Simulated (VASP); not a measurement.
Input:

```xyz
2
Lattice="0.0000 2.8460 2.8460 2.8460 0.0000 2.8460 2.8460 2.8460 0.0000" Properties=species:S:1:pos:R:3 pbc="T T T"
Mg     0.0000     0.0000     0.0000
S      4.2690     4.2690     4.2690
```

All values below come from PBE GGA, VASP's PBE PAW potentials (set 64) (plane waves; VASP). Numerical set-up: PREC = Normal, EDIFF = 1E-5, 400 eV cut-off, 8×8×8 Γ-centred mesh, Gaussian smearing of 0.050 eV, potentials Mg S.

### Question
Predict the energy per atom (σ→0).

### Answer

* **energy per atom (σ→0)**: -4.236 eV/atom

Only differences to runs with the same potentials and settings are physical.

The structure comes from a computed database's MgS entry (F-43m); how it stands against other phases isn't given here. It was relaxed first.
